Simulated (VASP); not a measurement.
Data:

```
Ru16O
1.0
    5.43202     0.00000     0.00000
    2.71601     4.70427     0.00000
    0.00000     0.00000    20.40665
Ru O
16 1
Direct
  0.83382   0.33236   0.34622
  0.33333   0.33333   0.34744
  0.83382   0.83382   0.34622
  0.33236   0.83382   0.34622
  0.00000   0.00000   0.44781
  0.50089   0.99822   0.44806
  0.99822   0.50089   0.44806
  0.50089   0.50089   0.44806
  0.83640   0.32719   0.55297
  0.33333   0.33333   0.55192
  0.83640   0.83640   0.55297
  0.32719   0.83640   0.55297
  0.00000   0.00000   0.66388
  0.50142   0.99715   0.65318
  0.99715   0.50142   0.65318
  0.50142   0.50142   0.65318
  0.00000   0.00000   0.74870
```

Computed with PBE GGA, VASP's PBE PAW potentials (set 64) (plane waves; VASP). Run with PREC = Normal, 400 eV cut-off, 6×6×1 Γ-centred mesh, first-order Methfessel-Paxton smearing of 0.10 eV, potentials Ru O.

Problem. What does the run give for the energy per atom (σ→0), band gap (on the k-mesh) with the smallest direct gap where there is one?

Solution. 
- band gap (on the k-mesh) = none (metal, semimetal or under 0.01 eV)
- energy per atom (σ→0) = -8.592 eV/atom

Total energies compare only between runs with the same potentials, cut-off and functional.

The cell is a thin slab with vacuum, built from Ru (hcp): (001) face, O adsorbed.
